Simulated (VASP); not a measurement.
A convergence study with VASP on TiC (rock salt): one setting is varied, all else stays as given below, so the limit is that of these other settings. Each run relaxes cell and ions from the cell shown.

```xyz
2
Lattice="0.0000 2.1650 2.1650 2.1650 0.0000 2.1650 2.1650 2.1650 0.0000" Properties=species:S:1:pos:R:3 pbc="T T T"
Ti     0.0000     0.0000     0.0000
C      2.1650     2.1650     2.1650
```

Computed with PBEsol GGA, VASP's PBE PAW potentials (set 64) (plane waves; VASP). The tightest run used: 700 eV cut-off, 19×19×19 Γ-centred mesh, first-order Methfessel-Paxton smearing of 0.10 eV, potentials Ti_sv C.

Problem. The settings run are 2×2×2 mesh; 3×3×3 mesh; 4×4×4 mesh; 5×5×5 mesh; 6×6×6 mesh; 7×7×7 mesh; 8×8×8 mesh; 9×9×9 mesh; 10×10×10 mesh; 11×11×11 mesh; 13×13×13 mesh; 14×14×14 mesh; 15×15×15 mesh; 16×16×16 mesh; 17×17×17 mesh; 18×18×18 mesh; 19×19×19 mesh. From which on does the relaxed volume stay within 0.05 Å³/atom of the tightest run?

Solution. From 3×3×3 mesh on: it is off by 0.044 there and by no more than 0.05 in any finer run, while 2×2×2 mesh is off by 0.536.
```csv
setting,relaxed volume (Å³/atom),E (eV/atom),irreducible k-points,difference judged (Å³/atom)
2×2×2 mesh,10.435,-9.1896,3,0.536
3×3×3 mesh,9.943,-9.7898,4,0.044
4×4×4 mesh,9.862,-9.8797,8,0.037
5×5×5 mesh,9.881,-9.8821,10,0.018
6×6×6 mesh,9.900,-9.8966,16,0.001
7×7×7 mesh,9.901,-9.8988,20,0.002
8×8×8 mesh,9.899,-9.9015,29,0.000
9×9×9 mesh,9.900,-9.9019,35,0.001
10×10×10 mesh,9.901,-9.9024,47,0.002
11×11×11 mesh,9.900,-9.9027,56,0.001
13×13×13 mesh,9.899,-9.9029,84,0.000
14×14×14 mesh,9.899,-9.9028,104,0.000
15×15×15 mesh,9.898,-9.9026,120,0.002
16×16×16 mesh,9.898,-9.9025,145,0.001
17×17×17 mesh,9.899,-9.9028,165,0.000
18×18×18 mesh,9.899,-9.9029,195,0.000
19×19×19 mesh,9.899,-9.9030,220,0.000
```

The compound is TiC in the rock salt structure.
